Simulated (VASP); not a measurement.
These are HSE06 screened hybrid, VASP's PBE PAW potentials (set 64) (plane waves; VASP 6.6.1) values and carry that method's errors.

A VASP calculation is set up with these files.

File POSCAR:
```
SnSi62
10.9370750
  0.9999999726   0.0000000000   0.0000000000
  0.0000000000   0.9999999726   0.0000000000
  0.0000000000   0.0000000000   0.9999999726
Si Sn
62 1
Cartesian
  0.4991483969   0.0023752361   0.0023864489
  0.6207420703   0.1320931000   0.1321030636
  0.7471345466   0.2530688928   0.0047875696
  0.8681686021   0.3793990808   0.1320701895
  0.7470356599   0.0047761519   0.2531175733
  0.8680351977   0.1322008918   0.3793379414
  0.9988078364   0.0012507381   0.0012610678
  0.1213861234   0.1267314924   0.1267756028
  0.2467897645   0.2498415644   0.0004328151
  0.3717282733   0.3755582940   0.1235529455
  0.4986973103   0.5014032138   0.0012121766
  0.6245619098   0.6283440837   0.1235505558
  0.7502321918   0.7532992837   0.0004356266
  0.8733181797   0.8787137187   0.1267921078
  0.2467304274   0.0003535870   0.2498541310
  0.3717151598   0.1235098898   0.3754982169
  0.4912521834   0.2588162561   0.2587827002
  0.7413721362   0.5088089681   0.2587481767
  0.8766360839   0.6283743085   0.3754754929
  0.4986843665   0.0011383781   0.5014306058
  0.6245629044   0.1234922585   0.6284077531
  0.7412397543   0.2588450098   0.5089075484
  0.8765953320   0.3755204617   0.6284185954
  0.7502754946   0.0003940287   0.7533531732
  0.8733756258   0.1267673635   0.8786750999
  0.9978299649   0.5009949043   0.0023232180
  0.1235991708   0.6270966195   0.1237102042
  0.2501667446   0.7499690729   0.9983627317
  0.3730412482   0.8765281134   0.1237409685
  0.9954918575   0.2531217660   0.2531261434
  0.1245928040   0.3751324197   0.3752425879
  0.2466183688   0.5015536840   0.2486930320
  0.3816993383   0.6184843677   0.3680072811
  0.4986193741   0.7535353444   0.2486815314
  0.6250032858   0.8756903309   0.3751553388
  0.9977266673   0.0024208419   0.5009369721
  0.1235338620   0.1237166524   0.6271228624
  0.2466595597   0.2485754878   0.5016279428
  0.3817493289   0.3680192682   0.6183900044
  0.6320903269   0.6184006175   0.6183378763
  0.7515495082   0.7535064770   0.5015789098
  0.8763930252   0.8765681968   0.6271035026
  0.2500669317   0.9983205857   0.7500231346
  0.3729958124   0.1237062768   0.8765376180
  0.4985516295   0.2486609346   0.7535233025
  0.6250269551   0.3750954685   0.8757303853
  0.7514756749   0.5016291276   0.7535464242
  0.8764202663   0.6271371312   0.8765650671
  0.9997488649   0.7533586912   0.2498368498
  0.1255225919   0.8745998540   0.3760700668
  0.9989658744   0.5013767286   0.5013814136
  0.1279307064   0.6236122679   0.6236036845
  0.2551709359   0.7449851366   0.4976683074
  0.3764785585   0.8721980611   0.6236702097
  0.9997164657   0.2498552343   0.7533583993
  0.1255734441   0.3760585663   0.8745587098
  0.2552272749   0.4976510377   0.7448447413
  0.3765141075   0.6236186069   0.8721740427
  0.5024513700   0.7449050790   0.7448481421
  0.6240122572   0.8745664834   0.8745678997
  0.0018015568   0.7499987200   0.7500009264
  0.1248534884   0.8752578249   0.8753259745
  0.5602043246   0.4399159820   0.4400106302
```

**KPOINTS**
```
Regular mesh
0
Gamma
  1 1 1
0 0 0
```

**INCAR**
```
AEXX=0.25
ALGO=Normal
EDIFF=1E-5
ENCUT=400
GGA=PE
HFSCREEN=0.2
ISIF=0
ISMEAR=0
ISPIN=2
ISYM=0
LASPH=.True.
LCHARG=.False.
LHFCALC=.True.
LMAXMIX=4
LORBIT=10
LREAL=Auto
LWAVE=.False.
MAGMOM=63*0.0476
NELECT=251.0
NELM=50
NELMIN=4
NUPDOWN=3
PREC=Normal
PRECFOCK=Fast
SIGMA=0.05
SYSTEM=SnSi62
```

POTCAR, in this order: Si Sn (PBE.64 set). Program: vasp_gam. Read from the step before: WAVECAR.

The resulting files:

OSZICAR:
```
       N       E                     dE             d eps       ncg     rms          rms(c)
DAV:   1    -0.390774391939E+03   -0.39077E+03   -0.12368E+01   632   0.806E+00    0.189E+01
DAV:   2    -0.390888875473E+03   -0.11448E+00   -0.35505E-01   716   0.126E+00    0.124E+01
DAV:   3    -0.390879574568E+03    0.93009E-02   -0.22564E-02   708   0.252E-01    0.737E+00
DAV:   4    -0.390873894607E+03    0.56800E-02   -0.41492E-03   716   0.111E-01    0.425E+00
DAV:   5    -0.390871729869E+03    0.21647E-02   -0.10147E-03   716   0.588E-02    0.244E+00
DAV:   6    -0.390870966069E+03    0.76380E-03   -0.32093E-04   708   0.346E-02    0.139E+00
DAV:   7    -0.390870711938E+03    0.25413E-03   -0.11244E-04   700   0.206E-02    0.791E-01
DAV:   8    -0.390870632641E+03    0.79297E-04   -0.36518E-05   564   0.120E-02    0.453E-01
DAV:   9    -0.390870610408E+03    0.22233E-04   -0.13972E-05   394   0.783E-03    0.257E-01
DAV:  10    -0.390870605904E+03    0.45044E-05   -0.61974E-06   372   0.532E-03
   1 F= -.39087061E+03 E0= -.39087061E+03  d E =-.643792E-12  mag=     3.0000
```

File OUTCAR:
```
------------------------ aborting loop because EDIFF is reached ----------------------------------------
  volume of cell :     1308.29
      direct lattice vectors                 reciprocal lattice vectors
    10.937074700  0.000000000  0.000000000     0.091432127  0.000000000  0.000000000
     0.000000000 10.937074700  0.000000000     0.000000000  0.091432127  0.000000000
     0.000000000  0.000000000 10.937074700     0.000000000  0.000000000  0.091432127
 POSITION                                       TOTAL-FORCE (eV/Angst)
 -----------------------------------------------------------------------------------
      5.45922      0.02598      0.02610        -0.032101      0.025772      0.023064
      6.78910      1.44471      1.44482         0.041268     -0.011312     -0.014516
      8.17147      2.76783      0.05236        -0.003714     -0.000482      0.026722
      9.49523      4.14952      1.44446         0.013061     -0.040768     -0.010953
      8.17039      0.05224      2.76837         0.001897      0.028330     -0.002201
      9.49377      1.44589      4.14885         0.011640     -0.014765     -0.034578
     10.92404      0.01368      0.01379        -0.020222      0.024132      0.025405
      1.32761      1.38607      1.38655         0.034068     -0.005864     -0.007091
      2.69916      2.73254      0.00473         0.009509      0.010357      0.036824
      4.06562      4.10751      1.35131        -0.012096     -0.015724      0.026402
      5.45429      5.48388      0.01326        -0.013835      0.012714      0.003818
      6.83088      6.87225      1.35128         0.016004      0.011696      0.030083
      8.20535      8.23889      0.00476        -0.011831     -0.007404      0.036007
      9.55155      9.61056      1.38673         0.004870     -0.031469     -0.006393
      2.69851      0.00387      2.73267         0.017817      0.042563      0.007552
      4.06548      1.35084      4.10685        -0.007356      0.024279     -0.010142
      5.37286      2.83069      2.83033        -0.077814     -0.033569     -0.028588
      8.10844      5.56488      2.82995         0.030851      0.079932     -0.030491
      9.58783      6.87258      4.10660        -0.028166      0.008547     -0.008322
      5.45415      0.01245      5.48418        -0.013615      0.013629      0.013256
      6.83089      1.35064      6.87294         0.012923      0.030696      0.011141
      8.10699      2.83101      5.56596         0.034897     -0.031799      0.074235
      9.58739      4.10710      6.87306        -0.028286     -0.007322      0.007967
      8.20582      0.00431      8.23948        -0.014018      0.037301     -0.012671
      9.55217      1.38646      9.61014         0.003020     -0.006641     -0.029348
     10.91334      5.47942      0.02541        -0.031162      0.028568      0.027113
      1.35181      6.85860      1.35303         0.036278     -0.008782      0.005539
      2.73609      8.20247     10.91917        -0.003865      0.003282      0.018321
      4.07998      9.58665      1.35336         0.007872     -0.034495      0.001808
     10.88777      2.76841      2.76846        -0.026133      0.002625     -0.001447
      1.36268      4.10285      4.10406         0.001265     -0.006884     -0.008369
      2.69728      5.48553      2.71997         0.025589      0.013800     -0.020638
      4.17467      6.76441      4.02492        -0.009665      0.009386     -0.066905
      5.45344      8.24147      2.71985        -0.014839     -0.025437     -0.021346
      6.83571      9.57749      4.10310         0.006875     -0.006534      0.000449
     10.91221      0.02648      5.47879        -0.031176      0.027376      0.034352
      1.35110      1.35310      6.85889         0.037646     -0.000455     -0.009399
      2.69773      2.71869      5.48634         0.024558     -0.016371      0.008558
      4.17522      4.02505      6.76338        -0.010229     -0.070602      0.009071
      6.91322      6.76349      6.76281         0.071916      0.008782      0.013673
      8.21975      8.24116      5.48581         0.017524     -0.020922      0.008065
      9.58518      9.58709      6.85868         0.003162     -0.035891     -0.009201
      2.73500     10.91871      8.20306         0.000263      0.022380      0.001338
      4.07948      1.35298      9.58676         0.009700      0.003080     -0.033838
      5.45270      2.71962      8.24134        -0.008547     -0.020526     -0.021265
      6.83597      4.10245      9.57793         0.001810      0.001167     -0.007758
      8.21895      5.48636      8.24159         0.021844      0.006325     -0.022438
      9.58547      6.85905      9.58706        -0.004645     -0.009033     -0.034881
     10.93433      8.23954      2.73248        -0.042106     -0.014240      0.008706
      1.37285      9.56556      4.11311         0.021280     -0.025563     -0.022927
     10.92576      5.48359      5.48365        -0.011953      0.013877      0.017770
      1.39919      6.82049      6.82040         0.012414      0.010816      0.007938
      2.79082      8.14796      5.44304        -0.015018      0.009861      0.036630
      4.11757      9.53930      6.82113        -0.011088     -0.011690      0.004977
     10.93397      2.73269      8.23954        -0.038431      0.011442     -0.014747
      1.37341      4.11298      9.56511         0.027185     -0.022445     -0.025511
      2.79144      5.44285      8.14642        -0.017060      0.036919      0.022561
      4.11796      6.82056      9.53903        -0.007850      0.005097     -0.015435
      5.49535      8.14708      8.14646        -0.035289      0.014660      0.021309
      6.82487      9.56520      9.56521         0.030012     -0.025959     -0.022326
      0.01970      8.20279      8.20282        -0.022721      0.003458      0.000848
      1.36553      9.57276      9.57351         0.022462     -0.026946     -0.025257
      6.12700      4.81139      4.81243        -0.006651      0.007045      0.007479
 -----------------------------------------------------------------------------------
    total drift:                               -0.028040      0.030683      0.024362
  FREE ENERGIE OF THE ION-ELECTRON SYSTEM (eV)
  ---------------------------------------------------
  free  energy   TOTEN  =      -390.8706059037 eV

  energy  without entropy=     -390.8706059037  energy(sigma->0) =     -390.87060590

  exchange ACFDT corr.  =         0.00000000  see jH, gK, PRB 81, 115126

 total charge

# of ion       s       p       d       tot
------------------------------------------
    1        0.754   0.941   0.000   1.695
    2        0.751   0.934   0.000   1.685
    3        0.749   0.956   0.000   1.705
    4        0.751   0.934   0.000   1.685
    5        0.749   0.956   0.000   1.705
    6        0.751   0.934   0.000   1.685
    7        0.749   0.959   0.000   1.708
    8        0.749   0.955   0.000   1.704
    9        0.751   0.957   0.000   1.708
   10        0.752   0.957   0.000   1.709
   11        0.750   0.953   0.000   1.703
   12        0.752   0.957   0.000   1.709
   13        0.751   0.957   0.000   1.708
   14        0.749   0.955   0.000   1.704
   15        0.751   0.957   0.000   1.708
   16        0.752   0.957   0.000   1.708
   17        0.774   0.894   0.000   1.668
   18        0.774   0.894   0.000   1.668
   19        0.752   0.957   0.000   1.709
   20        0.750   0.953   0.000   1.703
   21        0.752   0.957   0.000   1.709
   22        0.774   0.894   0.000   1.668
   23        0.752   0.957   0.000   1.708
   24        0.751   0.957   0.000   1.708
   25        0.749   0.956   0.000   1.704
...
```
(Selected blocks of OUTCAR.)

The cell is charged, with a uniform compensating background. The supercell is sampled at Γ alone, which is coarse: total energies, pressure and levels can be off, energies of defects by several tenths of an eV.

The cell is a supercell with a defect, built from Si (diamond): Sn_Si-vac_Si, charge +1. NUPDOWN=3 holds it in a high-spin state with three unpaired electrons. The lowest empty spin-down level (5.27 eV) lies below the highest filled spin-up level (5.62 eV), so this is probably an excited state, and a run with one unpaired electron should be compared. The cell's shape comes from a PBE relaxation.
